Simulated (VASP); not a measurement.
# NaAuO3 (Cmmm) in VASP: single point with r2SCAN

Aim: the single point of NaAuO3 with r2SCAN.

Program: VASP 6.6.1. These are calculated values, not measurements. Logs are shortened: lines on timing, memory, paths and dates and some standing lists are left out, and cuts for length are marked.

### Step 1. The cell of the first run

The structure is orthorhombic, space group Cmmm (No. 65). The conventional cell has a = 5.124 Å, b = 5.677 Å, c = 3.609 Å, α = 90.00°, β = 90.00°, γ = 90.00°. Na (site symmetry mmm) has 6 O at 1.80 to 1.91 Å within 2.4 Å. Within 3.4 Å of Au (site symmetry mmm) lie 12 O at 2.56 to 2.84 Å and 8 Na at 3.13 to 3.36 Å. Within 2.4 Å of O (site symmetry mmm) lie 2 Na at 1.80 Å. Within 2.7 Å of O (site symmetry 2/m) lie 2 Na at 1.91 Å and 6 O at 2.56 to 2.63 Å and 4 Au at 2.63 Å.

### Step 2. Single point, r2SCAN

POSCAR

```
NaAuO3
1.0
    2.5621580000      2.8384250000      0.0000000000
    2.5621580000     -2.8384250000      0.0000000000
    0.0000000000      0.0000000000     -3.6093000000
Na Au O
1 1 3
Direct
    0.0000000000      0.0000000000      0.0000000000
    0.5000000000      0.5000000000      0.5000000000
    0.0000000000      0.0000000000      0.5000000000
    0.5000000000      0.0000000000      0.0000000000
    0.0000000000      0.5000000000      0.0000000000
```

INCAR.step1

```
PREC     = Accurate       # precision mode
ENCUT    = 660            # plane-wave cutoff, eV
ISMEAR   = -1             # smearing method
SIGMA    = 0.1            # smearing width, eV
LREAL    = False          # projectors in reciprocal space
LASPH    = True           # aspherical terms in the spheres
NELM     = 120            # most SCF steps
NBANDS   = 26             # bands
GGA      = PE             # functional
ALGO     = Normal         # electronic algorithm
EDIFF    = 1E-5           # SCF threshold, eV
LWAVE    = True           # write WAVECAR
LCHARG   = False          # write CHGCAR
GGA_COMPAT= False
```

INCAR.step2

```
PREC     = Accurate       # precision mode
ENCUT    = 660            # plane-wave cutoff, eV
EDIFF    = 1E-6           # SCF threshold, eV
ISMEAR   = -1             # smearing method
SIGMA    = 0.1            # smearing width, eV
LREAL    = False          # projectors in reciprocal space
LASPH    = True           # aspherical terms in the spheres
NELM     = 120            # most SCF steps
ALGO     = Normal         # electronic algorithm
ISIF     = 2              # what is computed and relaxed
LWAVE    = False          # write WAVECAR
LCHARG   = False          # write CHGCAR
METAGGA  = R2SCAN         # meta-GGA
LMIXTAU  = True         
NBANDS   = 26             # bands
ISTART   = 1            
GGA_COMPAT= False
```

KPOINTS

```
regular mesh
0
Gamma
  5 5 5
```

Potentials or basis: VASP PAW PBE potentials, release 64 (Na_pv, Au, O).

On the command line:

```bash
$ cat potpaw_PBE.64/Na_pv/POTCAR potpaw_PBE.64/Au/POTCAR potpaw_PBE.64/O/POTCAR > POTCAR
$ cp INCAR.step1 INCAR
$ mpirun -np 1 vasp_std > vasp.out
$ cp INCAR.step2 INCAR
$ mpirun -np 1 vasp_std > vasp.out
```

OUTCAR:

```text
PREC = Accurate
   ENCUT = 660
   EDIFF = 1E-6
   ISMEAR = -1
   LREAL = False
   LASPH = True
   NELM = 120
   ISIF = 2
   METAGGA = R2SCAN
   ISTART = 1

 ion  position               nearest neighbor table
   1  0.000  0.000  0.000-   3 1.80   3 1.80   5 1.91   4 1.91   5 1.91   4 1.91   2 3.13   2 3.13
                             2 3.13   2 3.13
   2  0.500  0.500  0.500-   3 2.56   3 2.56   5 2.63   4 2.63   5 2.63   4 2.63   4 2.63   5 2.63
                             5 2.63   4 2.63   1 3.13   1 3.13   1 3.13   1 3.13
   3  0.000  0.000  0.500-   1 1.80   1 1.80   2 2.56   2 2.56
   4  0.500  0.000  0.000-   1 1.91   1 1.91   2 2.63   2 2.63   2 2.63   2 2.63
   5  0.000  0.500  0.000-   1 1.91   1 1.91   2 2.63   2 2.63   2 2.63   2 2.63

  LATTYP: Found a base centered orthorhombic cell.
 ALAT       =     5.1243160000
 B/A-ratio  =     1.1078259030
 C/A-ratio  =     0.7043476632

  Lattice vectors:

 A1 = (   2.5621580000,   2.8384250000,   0.0000000000)
 A2 = (   2.5621580000,  -2.8384250000,   0.0000000000)
 A3 = (   0.0000000000,   0.0000000000,  -3.6093000000)

Analysis of symmetry for initial positions (statically):
=====================================================================
 Subroutine PRICEL returns:
 Original cell was already a primitive cell.

 Routine SETGRP: Setting up the symmetry group for a
 base centered orthorhombic supercell.

 Subroutine GETGRP returns: Found  8 space group operations
 (whereof  8 operations were pure point group operations)
 out of a pool of  8 trial point group operations.

The static configuration has the point symmetry D_2h.

Analysis of symmetry for dynamics (positions and initial velocities):
=====================================================================
 Subroutine PRICEL returns:
 Original cell was already a primitive cell.

 Routine SETGRP: Setting up the symmetry group for a
 base centered orthorhombic supercell.

 Subroutine GETGRP returns: Found  8 space group operations
 (whereof  8 operations were pure point group operations)
 out of a pool of  8 trial point group operations.

The dynamic configuration has the point symmetry D_2h.

 Subroutine INISYM returns: Found  8 space group operations
 (whereof  8 operations are pure point group operations),
 and found     1 'primitive' translations

----------------------------------------------------------------------------------------

                                     Primitive cell

  volume of cell :      52.4972

  direct lattice vectors                    reciprocal lattice vectors
     2.562158000  2.838425000  0.000000000     0.195147996  0.176154029  0.000000000
     2.562158000 -2.838425000  0.000000000     0.195147996 -0.176154029  0.000000000
     0.000000000  0.000000000 -3.609300000     0.000000000  0.000000000 -0.277062034

  length of vectors
     3.823782172  3.823782172  3.609300000     0.262893481  0.262893481  0.277062034

  position of ions in fractional coordinates (direct lattice)
     0.000000000  0.000000000  0.000000000
     0.500000000  0.500000000  0.500000000
     0.000000000  0.000000000  0.500000000
     0.500000000  0.000000000  0.000000000
     0.000000000  0.500000000  0.000000000

  ion indices of the primitive-cell ions
   primitive index   ion index
                 1           1
                 2           2
                 3           3
                 4           4
                 5           5

----------------------------------------------------------------------------------------

 KPOINTS: regular mesh

Automatic generation of k-mesh.
 Grid dimensions read from file:
 generate k-points for:    5    5    5

 Generating k-lattice:

  Cartesian coordinates                     Fractional coordinates (reciprocal lattice)
     0.039029599  0.035230806  0.000000000     0.200000000  0.000000000  0.000000000
     0.039029599 -0.035230806  0.000000000     0.000000000  0.200000000  0.000000000
     0.000000000  0.000000000 -0.055412407     0.000000000  0.000000000  0.200000000

  Length of vectors
     0.052578696  0.052578696  0.055412407

  Shift w.r.t. Gamma in fractional coordinates (k-lattice)
     0.000000000  0.000000000  0.000000000

 Subroutine IBZKPT returns following result:
 ===========================================

 Found     27 irreducible k-points:

 Following reciprocal coordinates:
            Coordinates               Weight
  0.000000  0.000000  0.000000      1.000000
  0.200000  0.000000  0.000000      4.000000
  0.400000  0.000000  0.000000      4.000000
  0.200000  0.200000  0.000000      2.000000
  0.400000  0.200000  0.000000      4.000000
 -0.400000  0.200000  0.000000      4.000000
[... 16 lines left out ...]
  0.400000  0.200000  0.400000      8.000000
 -0.400000  0.200000  0.400000      8.000000
 [... further k-points ...]
   k-points           NKPTS =     27   k-points in BZ     NKDIM =     27   number of bands    NBANDS=     26
   number of dos      NEDOS =    301   number of ions     NIONS =      5
   total plane-waves  NPLWV =  30720
   dimension x,y,z NGX =    32 NGY =   32 NGZ =   30
   dimension x,y,z NGXF=    64 NGYF=   64 NGZF=   60
   ions per type =               1   1   3
   NGX,Y,Z   is equivalent  to a cutoff of  13.91, 13.91, 13.82 a.u.
   NGXF,Y,Z  is equivalent  to a cutoff of  27.83, 27.83, 27.64 a.u.
 SYSTEM =  unknown system
   PREC   = accura    normal or accurate (medium, high low for compatibility)
   ISTART =      1    job   : 0-new  1-cont  2-samecut
   ICHARG =      0    charge: 1-file 2-atom 10-const
   ISPIN  =      1    spin polarized calculation?
   LNONCOLLINEAR =      F non collinear calculations
   LSORBIT =      F    spin-orbit coupling
   LASPH  =      T    aspherical Exc in radial PAW
   ENCUT  =  660.0 eV  48.51 Ry    6.96 a.u.   8.01  8.01  7.56*2*pi/ulx,y,z
   NELM   =    120;   NELMIN=  2; NELMDL=  0     # of ELM steps
   EDIFF  = 0.1E-05   stopping-criterion for ELM
   LREAL  =      F    real-space projection
   EDIFFG = 0.1E-04   stopping-criterion for IOM
   NSW    =      0    number of steps for IOM
   IBRION =     -1    ionic relax: 0-MD 1-quasi-New 2-CG
   NFREE  =      0    steps in history (QN), initial steepest desc. (CG)
   ISIF   =      2    stress and relaxation
   ISYM   =      2    0-nonsym 1-usesym 2-fastsym
   POTIM  = 0.5000    time-step for ionic-motion
   TEBEG  =    0.0;   TEEND  =   0.0 temperature during run
   PSTRESS=    0.0 pullay stress
   NELECT =      36.0000    total number of electrons
   NUPDOWN=      -1.0000    fix difference up-down
   EMIN   =  10.00;   EMAX   =-10.00  energy-range for DOS
   EFERMI =   0.00;   METHOD = LEGACY
   ISMEAR =    -1;   SIGMA  =   0.10  broadening in eV -4-tet -1-fermi 0-gaus
   EFERMI_NEDOS =   21; number of points for ismear=-14 and -15
   IALGO  =     38    algorithm
   IMIX   =      4    mixing-type and parameters
     AMIX     =   0.40;   BMIX     =  1.00
     AMIX_MAG =   1.60;   BMIX_MAG =  1.00
  volume/ion in A,a.u.               =      10.50        70.85
  Fermi-wavevector in a.u.,A,eV,Ry     =   1.443655  2.728113 28.356462  2.084141
  Thomas-Fermi vector in A             =   2.562039
   LORBIT       =      0    0 simple, 1 ext, 2 COOP (PROOUT), +10 PAW based schemes
   METAGGA = R2SCAN    functional components
   LHFCALC =     F    Hartree Fock is set to
   AEXX    =    0.0000 exact exchange contribution
   IVDW    =     0    specifies the selected vdW correction
   LEPSILON=     F    determine dielectric tensor
   LRPA    =     F    only Hartree local field effects (RPA)
 non-spin polarized calculation
  energy-cutoff  :      660.00
  volume of cell :       52.50
 maximum number of plane-waves:      2046
   NGX = 17   NGY = 17   NGZ = 15

 number of electron      36.0000011 magnetization

 Free energy of the ion-electron system (eV)
  ---------------------------------------------------
  ext. energy  EPLUGINS =         0.00000000
  ---------------------------------------------------
  free energy    TOTEN  =       -65.72582686 eV

  energy without entropy =      -65.47588317  energy(sigma->0) =      -65.60085502

 E-fermi :   3.0583     XC(G=0): -12.4159

 val. band max:        3.0503765582   @ k =   0.2000   0.2000   0.0000
 cond. band min:       3.0681331814   @ k =   0.4000   0.4000   0.0000
 fundamental gap:      0.0177566232
 Fermi energy:         3.0582887630

 k-point     1 :       0.0000    0.0000    0.0000
  band No.  band energies     occupation
      1     -16.5482      2.00000
      2     -16.3595      2.00000
      3     -16.3380      2.00000
      4     -15.6255      2.00000
      5     -13.9457      2.00000
      6     -13.8587      2.00000
[... 18 lines left out ...]
     25      18.5905      0.00000
     26      18.9530      0.00000

 k-point     2 :       0.2000    0.0000    0.0000
  band No.  band energies     occupation
      1     -16.7760      2.00000
      2     -16.5456      2.00000
      3     -16.3451      2.00000
      4     -15.2880      2.00000
      5     -13.8658      2.00000
      6     -13.6931      2.00000
[... 18 lines left out ...]
     25      19.2072      0.00000
     26      20.5736      0.00000

 k-point     3 :       0.4000    0.0000    0.0000
  band No.  band energies     occupation
      1     -17.1799      2.00000
      2     -16.5414      2.00000
      3     -16.3411      2.00000
      4     -15.0234      2.00000
      5     -13.8283      2.00000
      6     -13.3339      2.00000
[... 18 lines left out ...]
     25      20.2685      0.00000
     26      21.2304      0.00000

 k-point     4 :       0.2000    0.2000    0.0000
  band No.  band energies     occupation
      1     -16.7637      2.00000
      2     -16.7408      2.00000
      3     -16.5431      2.00000
      4     -14.9486      2.00000
      5     -13.6958      2.00000
      6     -13.6577      2.00000
[... 18 lines left out ...]
     25      19.2077      0.00000
     26      21.7506      0.00000

 k-point     5 :       0.4000    0.2000    0.0000
  band No.  band energies     occupation
      1     -17.1662      2.00000
      2     -16.7260      2.00000
      3     -16.5384      2.00000
      4     -14.6873      2.00000
      5     -13.6531      2.00000
      6     -13.3150      2.00000
[... 18 lines left out ...]
     25      20.0680      0.00000
     26      21.8093      0.00000

 k-point     6 :      -0.4000    0.2000    0.0000
  band No.  band energies     occupation
      1     -17.1843      2.00000
      2     -16.7085      2.00000
      3     -16.5381      2.00000
      4     -14.7060      2.00000
      5     -13.6596      2.00000
      6     -13.2922      2.00000
[... 427 lines left out ...]
 k-point    21 :       0.4000    0.0000    0.4000
  band No.  band energies     occupation
      1     -17.6303      2.00000
      2     -17.1234      2.00000
      3     -16.3250      2.00000
      4     -14.4848      2.00000
      5     -13.2612      2.00000
      6     -12.7115      2.00000
[... 18 lines left out ...]
     25      21.5697      0.00000
     26      22.0574      0.00000

 k-point    22 :       0.2000    0.2000    0.4000
  band No.  band energies     occupation
      1     -17.6390      2.00000
      2     -16.7165      2.00000
      3     -16.6970      2.00000
      4     -14.2536      2.00000
      5     -13.6148      2.00000
      6     -12.7202      2.00000
[... 18 lines left out ...]
     25      21.4332      0.00000
     26      21.7640      0.00000

 k-point    23 :       0.4000    0.2000    0.4000
  band No.  band energies     occupation
      1     -17.6227      2.00000
      2     -17.1225      2.00000
      3     -16.6928      2.00000
      4     -13.9658      2.00000
      5     -13.2766      2.00000
      6     -12.7070      2.00000
[... 18 lines left out ...]
     25      21.4477      0.00000
     26      21.9737      0.00000

 k-point    24 :      -0.4000    0.2000    0.4000
  band No.  band energies     occupation
      1     -17.6281      2.00000
      2     -17.1358      2.00000
      3     -16.6820      2.00000
      4     -13.9831      2.00000
      5     -13.2410      2.00000
      6     -12.7227      2.00000
[... 18 lines left out ...]
     25      21.4869      0.00000
     26      21.7921      0.00000

 [... further k-points ...]

------------------------ aborting loop because EDIFF is reached ----------------------------------------

  FORCE on cell =-STRESS in cart. coord.  units (eV):
  Direction    XX          YY          ZZ          XY          YZ          ZX
  --------------------------------------------------------------------------------------
  -------------------------------------------------------------------------------------
  Total        3.2644801      8.5402490     11.6513960      0.0000000      0.0000000      0.0000000
  in kB       99.6295795    260.6422438    355.5922100      0.0000000      0.0000000      0.0000000
  external PRESSURE =     238.6213444 kB  Pullay stress =       0.0000000 kB

 VOLUME and BASIS-vectors are now :
 -----------------------------------------------------------------------------
  energy-cutoff  :      660.00
  volume of cell :       52.50
      direct lattice vectors                 reciprocal lattice vectors
     2.562158000  2.838425000  0.000000000     0.195147996  0.176154029  0.000000000
     2.562158000 -2.838425000  0.000000000     0.195147996 -0.176154029  0.000000000
     0.000000000  0.000000000 -3.609300000     0.000000000  0.000000000 -0.277062034

 POSITION                                       TOTAL-FORCE (eV/Angst)
 -----------------------------------------------------------------------------------
      0.00000      0.00000      0.00000         0.000000      0.000000      0.000000
      2.56216      0.00000     -1.80465         0.000000      0.000000      0.000000
      0.00000      0.00000     -1.80465        -0.000000      0.000000      0.000000
      1.28108      1.41921      0.00000        -0.000000     -0.000000      0.000000
      1.28108     -1.41921      0.00000         0.000000      0.000000      0.000000
 -----------------------------------------------------------------------------------
    total drift:                                0.000000     -0.000000      0.000000

  FREE ENERGIE OF THE ION-ELECTRON SYSTEM (eV)
  ---------------------------------------------------
  free  energy   TOTEN  =       -65.7258268613 eV

  energy  without entropy=      -65.4758831692  energy(sigma->0) =      -65.60085502
```

It took 2 min on 1 thread of Intel Xeon (Emerald Rapids), shared host; peak memory 0.21 GiB.

Results:

```
Free energy            : -65.7258 eV
Pressure               : 23.9 GPa
Band gap on the k mesh : zero (bands 18 and 19 overlap by 0.26 eV)
```

Caveat: the stress differs along the axes, from 10 to 36 GPa; the PAW data sets were made with another functional, which shifts forces and pressure a little; spin-orbit coupling is left out, which moves the levels of the heavy elements.
